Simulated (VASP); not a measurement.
# AlBiH2 in VASP: notebook

One slab, AlBiH2, is run at these levels: PBE+D3(BJ); tasks: single point.

All numbers are computed with VASP 6.6.1; they aren't measurements. Logs are shortened: lines on timing, memory, paths and dates and some standing lists are left out, and cuts for length are marked.

## (1) Starting point

The cell holds a slab with vacuum, 4 atoms: a = 4.393 Å, b = 4.393 Å, c = 32.000 Å, α = 90.00°, β = 90.00°, γ = 120.00°.

The cell was built by a generator and needn't be a form met in nature.

## (2) Single point, PBE+D3(BJ)

File INCAR:

```
SYSTEM = AlBiH2
  PREC = Accurate
  ENCUT = 520
  EDIFF = 1E-6
  ISMEAR = 0
  SIGMA = 0.1
  LREAL = .FALSE.
  LASPH = .TRUE.
  NELM = 80
  ALGO = Fast
  ISIF = 2
  LWAVE = .FALSE.
  LCHARG = .TRUE.
  LDIPOL = .TRUE.
  IDIPOL = 3
  DIPOL = 0.5 0.5 0.498
  GGA = PE
  IVDW = 12
  LELF = .TRUE.
  LVHAR = .TRUE.
  LVACPOTAV = .TRUE.
  NBANDS = 18
```

File KPOINTS:

```
regular mesh
0
G
  6 6 1
  0 0 0
```

File POSCAR:

```
AlBiH2
1.0
    4.3927700000      0.0000000000      0.0000000000
   -2.1963850000      3.8042504130      0.0000000000
    0.0000000000      0.0000000000     32.0000000000
Al Bi H
1 1 2
Direct
    0.3333333333      0.6666666667      0.5140104167
    0.6666666667      0.3333333333      0.4859895833
    0.3333333333      0.6666666667      0.5615104167
    0.6666666667      0.3333333333      0.4300520833
```

Potentials or basis: VASP PAW PBE potentials, release 64 (Al, Bi_d, H).

On the command line:

```bash
> cat potpaw_PBE.64/Al/POTCAR potpaw_PBE.64/Bi_d/POTCAR potpaw_PBE.64/H/POTCAR > POTCAR
> mpirun -np 1 vasp_std > vasp.out
```

OUTCAR:

```text
SYSTEM = AlBiH2
   PREC = Accurate
   ENCUT = 520
   EDIFF = 1E-6
   ISMEAR = 0
   LREAL = .FALSE.
   LASPH = .TRUE.
   NELM = 80
   ISIF = 2
   GGA = PE
   IVDW = 12
 IVDW          = 12

 ion  position               nearest neighbor table
   1  0.333  0.667  0.514-   3 1.52   2 2.69   2 2.69   2 2.69
   2  0.667  0.333  0.486-   4 1.79   1 2.69   1 2.69   1 2.69
   3  0.333  0.667  0.562-   1 1.52
   4  0.667  0.333  0.430-   2 1.79

  LATTYP: Found a hexagonal cell.
 ALAT       =     4.3927700000
 C/A-ratio  =     7.2846973550

  Lattice vectors:

 A1 = (   4.3927700000,   0.0000000000,   0.0000000000)
 A2 = (  -2.1963850000,   3.8042504130,   0.0000000000)
 A3 = (   0.0000000000,   0.0000000000,  32.0000000000)

Analysis of symmetry for initial positions (statically):
=====================================================================
 Subroutine PRICEL returns:
 Original cell was already a primitive cell.

 Routine SETGRP: Setting up the symmetry group for a
 hexagonal supercell.

 Subroutine GETGRP returns: Found  6 space group operations
 (whereof  6 operations were pure point group operations)
 out of a pool of 24 trial point group operations.

The static configuration has the point symmetry C_3v.

Analysis of symmetry for dynamics (positions and initial velocities):
=====================================================================
 Subroutine PRICEL returns:
 Original cell was already a primitive cell.

 Routine SETGRP: Setting up the symmetry group for a
 hexagonal supercell.

 Subroutine GETGRP returns: Found  6 space group operations
 (whereof  6 operations were pure point group operations)
 out of a pool of 24 trial point group operations.

The dynamic configuration has the point symmetry C_3v.

 Subroutine INISYM returns: Found  6 space group operations
 (whereof  6 operations are pure point group operations),
 and found     1 'primitive' translations

----------------------------------------------------------------------------------------

                                     Primitive cell

  volume of cell :     534.7583

  direct lattice vectors                    reciprocal lattice vectors
     4.392770000  0.000000000  0.000000000     0.227646792  0.131431937  0.000000000
    -2.196385000  3.804250413  0.000000000     0.000000000  0.262863874  0.000000000
     0.000000000  0.000000000 32.000000000     0.000000000  0.000000000  0.031250000

  length of vectors
     4.392770000  4.392770000 32.000000000     0.262863874  0.262863874  0.031250000

  position of ions in fractional coordinates (direct lattice)
     0.333333333  0.666666667  0.514010417
     0.666666667  0.333333333  0.485989583
     0.333333333  0.666666667  0.561510417
     0.666666667  0.333333333  0.430052083

  ion indices of the primitive-cell ions
   primitive index   ion index
                 1           1
                 2           2
                 3           3
                 4           4

----------------------------------------------------------------------------------------

 KPOINTS: regular mesh

Automatic generation of k-mesh.
 Grid dimensions read from file:
 generate k-points for:    6    6    1

 Generating k-lattice:

  Cartesian coordinates                     Fractional coordinates (reciprocal lattice)
     0.037941132  0.021905323  0.000000000     0.166666667  0.000000000  0.000000000
     0.000000000  0.043810646  0.000000000     0.000000000  0.166666667  0.000000000
     0.000000000  0.000000000  0.031250000     0.000000000  0.000000000  1.000000000

  Length of vectors
     0.043810646  0.043810646  0.031250000

  Shift w.r.t. Gamma in fractional coordinates (k-lattice)
     0.000000000  0.000000000  0.000000000

 Subroutine IBZKPT returns following result:
 ===========================================

 Found      7 irreducible k-points:

 Following reciprocal coordinates:
            Coordinates               Weight
  0.000000  0.000000  0.000000      1.000000
  0.166667  0.000000  0.000000      6.000000
  0.333333  0.000000  0.000000      6.000000
  0.500000  0.000000  0.000000      3.000000
  0.166667  0.166667  0.000000      6.000000
  0.333333  0.166667  0.000000     12.000000
  0.333333  0.333333  0.000000      2.000000
   k-points           NKPTS =      7   k-points in BZ     NKDIM =      7   number of bands    NBANDS=     18
   number of dos      NEDOS =    301   number of ions     NIONS =      4
   total plane-waves  NPLWV = 311040
   dimension x,y,z NGX =    36 NGY =   36 NGZ =  240
   dimension x,y,z NGXF=    72 NGYF=   72 NGZF=  480
   ions per type =               1   1   2
   NGX,Y,Z   is equivalent  to a cutoff of  13.62, 13.62, 12.47 a.u.
   NGXF,Y,Z  is equivalent  to a cutoff of  27.25, 27.25, 24.94 a.u.
 SYSTEM =  AlBiH2
   PREC   = accura    normal or accurate (medium, high low for compatibility)
   ISTART =      0    job   : 0-new  1-cont  2-samecut
   ICHARG =      2    charge: 1-file 2-atom 10-const
   ISPIN  =      1    spin polarized calculation?
   LNONCOLLINEAR =      F non collinear calculations
   LSORBIT =      F    spin-orbit coupling
   LASPH  =      T    aspherical Exc in radial PAW
   ENCUT  =  520.0 eV  38.22 Ry    6.18 a.u.   8.17  8.17 59.50*2*pi/ulx,y,z
   NELM   =     80;   NELMIN=  2; NELMDL= -5     # of ELM steps
   EDIFF  = 0.1E-05   stopping-criterion for ELM
   LREAL  =      F    real-space projection
[... 7 lines left out ...]
   TEBEG  =    0.0;   TEEND  =   0.0 temperature during run
   PSTRESS=    0.0 pullay stress
   NELECT =      20.0000    total number of electrons
   NUPDOWN=      -1.0000    fix difference up-down
   EMIN   =  10.00;   EMAX   =-10.00  energy-range for DOS
   EFERMI =   0.00;   METHOD = LEGACY
   ISMEAR =     0;   SIGMA  =   0.10  broadening in eV -4-tet -1-fermi 0-gaus
   EFERMI_NEDOS =   21; number of points for ismear=-14 and -15
   IALGO  =     68    algorithm
   IMIX   =      4    mixing-type and parameters
     AMIX     =   0.40;   BMIX     =  1.00
     AMIX_MAG =   1.60;   BMIX_MAG =  1.00
  volume/ion in A,a.u.               =     133.69       902.18
  Fermi-wavevector in a.u.,A,eV,Ry     =   0.547477  1.034581  4.078084  0.299731
  Thomas-Fermi vector in A             =   1.577745
   LORBIT       =      0    0 simple, 1 ext, 2 COOP (PROOUT), +10 PAW based schemes
   GGA     = PE    functional components
   LHFCALC =     F    Hartree Fock is set to
   AEXX    =    0.0000 exact exchange contribution
   IVDW    =    12    specifies the selected vdW correction
   LEPSILON=     F    determine dielectric tensor
   LRPA    =     F    only Hartree local field effects (RPA)
 non-spin polarized calculation
 RMM-DIIS sequential band-by-band and
 Gauss-broadening in eV      SIGMA  =   0.10
  energy-cutoff  :      520.00
  volume of cell :      534.76
 maximum number of plane-waves:     14426
 NGX is ok and might be reduce to    36
   NGX = 17   NGY = 17   NGZ =119

 number of electron      19.9999998 magnetization

 dipolmoment           0.000000      0.000000      0.067927 electrons x Angstroem

 Free energy of the ion-electron system (eV)
  ---------------------------------------------------
  ext. energy  EPLUGINS =         0.00000000
  ---------------------------------------------------
  free energy    TOTEN  =       -13.22993934 eV

  energy without entropy =      -13.22993934  energy(sigma->0) =      -13.22993934

 E-fermi :  -3.3825     XC(G=0):  -1.5700

 val. band max:       -3.8167459257   @ k =   0.0000   0.0000   0.0000
 cond. band min:      -2.3028197706   @ k =   0.0000   0.0000   0.0000
 fundamental gap:      1.5139261551
 Fermi energy:        -3.3825265433

 k-point     1 :       0.0000    0.0000    0.0000
  band No.  band energies     occupation
      1     -25.9564      2.00000
      2     -25.8659      2.00000
      3     -25.8659      2.00000
      4     -25.8144      2.00000
      5     -25.8144      2.00000
      6     -15.1976      2.00000
[... 10 lines left out ...]
     17       1.2189      0.00000
     18       1.7037      0.00000

 k-point     2 :       0.1667    0.0000    0.0000
  band No.  band energies     occupation
      1     -25.9542      2.00000
      2     -25.8675      2.00000
      3     -25.8655      2.00000
      4     -25.8146      2.00000
      5     -25.8109      2.00000
      6     -15.0398      2.00000
[... 10 lines left out ...]
     17       1.4678      0.00000
     18       1.9039      0.00000

 k-point     3 :       0.3333    0.0000    0.0000
  band No.  band energies     occupation
      1     -25.9499      2.00000
      2     -25.8706      2.00000
      3     -25.8651      2.00000
      4     -25.8151      2.00000
      5     -25.8036      2.00000
      6     -14.6714      2.00000
[... 10 lines left out ...]
     17       2.4382      0.00000
     18       2.7687      0.00000

 k-point     4 :       0.5000    0.0000    0.0000
  band No.  band energies     occupation
      1     -25.9478      2.00000
      2     -25.8721      2.00000
      3     -25.8649      2.00000
      4     -25.8153      2.00000
      5     -25.7999      2.00000
      6     -14.4489      2.00000
[... 10 lines left out ...]
     17       3.4115      0.00000
     18       3.4575      0.00000

 k-point     5 :       0.1667    0.1667    0.0000
  band No.  band energies     occupation
      1     -25.9509      2.00000
      2     -25.8695      2.00000
      3     -25.8655      2.00000
      4     -25.8142      2.00000
      5     -25.8063      2.00000
      6     -14.7728      2.00000
[... 10 lines left out ...]
     17       2.0131      0.00000
     18       2.3562      0.00000

 k-point     6 :       0.3333    0.1667    0.0000
  band No.  band energies     occupation
      1     -25.9476      2.00000
      2     -25.8712      2.00000
      3     -25.8658      2.00000
      4     -25.8130      2.00000
      5     -25.8025      2.00000
      6     -14.4555      2.00000
[... 10 lines left out ...]
     17       2.9537      0.00000
     18       3.5861      0.00000

 k-point     7 :       0.3333    0.3333    0.0000
  band No.  band energies     occupation
      1     -25.9463      2.00000
      2     -25.8706      2.00000
      3     -25.8671      2.00000
      4     -25.8085      2.00000
      5     -25.8055      2.00000
      6     -14.3405      2.00000
[... 10 lines left out ...]
     17       3.3724      0.00000
     18       3.5722      0.00000

------------------------ aborting loop because EDIFF is reached ----------------------------------------

 Edisp (eV)   -0.37601

 E8    (eV) :    -0.1760

  FORCE on cell =-STRESS in cart. coord.  units (eV):
  Direction    XX          YY          ZZ          XY          YZ          ZX
  --------------------------------------------------------------------------------------
  -------------------------------------------------------------------------------------
  Total       1.72243     1.72243     1.41346     0.00000     0.00000    -0.00000
  in kB       5.16052     5.16052     4.23484     0.00000     0.00000    -0.00000
  external pressure =        4.85 kB  Pullay stress =        0.00 kB

 VOLUME and BASIS-vectors are now :
 -----------------------------------------------------------------------------
  energy-cutoff  :      520.00
  volume of cell :      534.76
      direct lattice vectors                 reciprocal lattice vectors
     4.392770000  0.000000000  0.000000000     0.227646792  0.131431937  0.000000000
    -2.196385000  3.804250413  0.000000000     0.000000000  0.262863874  0.000000000
     0.000000000  0.000000000 32.000000000     0.000000000  0.000000000  0.031250000

 POSITION                                       TOTAL-FORCE (eV/Angst)
 -----------------------------------------------------------------------------------
     -0.00000      2.53617     16.44833        -0.000000      0.000000     -0.997960
      2.19639      1.26808     15.55167         0.000000     -0.000000     -0.192980
     -0.00000      2.53617     17.96833        -0.000000     -0.000000      1.065208
      2.19639      1.26808     13.76167        -0.000000      0.000000      0.125731
 -----------------------------------------------------------------------------------
    total drift:                               -0.000000     -0.000000     -0.001465

  FREE ENERGIE OF THE ION-ELECTRON SYSTEM (eV)
  ---------------------------------------------------
  free  energy   TOTEN  =       -13.6059535370 eV

  energy  without entropy=      -13.6059535370  energy(sigma->0) =      -13.60595354

 vacuum level on the upper side and lower side of the slab         1.550         0.815
```

It took 2.9 min on 1 thread of Intel Xeon Platinum 8488C (Sapphire Rapids), shared host; peak memory 0.69 GiB.

Results:

```yaml
Free_energy: -13.6060 eV
Largest_force: 1.065 eV/Å
Band_gap_on_the_k_mesh: 1.51 eV, direct
Dispersion_energy_per_atom: -0.094 eV
Ionisation_potential_of_the_upper_face: 5.37 eV
```

Forces on the atoms (eV/Å):
```
Al   0.000  0.000 -0.998
Bi   0.000  0.000 -0.193
H    0.000  0.000  1.065
H    0.000  0.000  0.126
```

Caveat: spin-orbit coupling is left out, which as a rule narrows the gap of such compounds by several tenths of an eV. PBE gaps usually lie below the measured ones, often by a third to a half.

[end of part 1 of 2]
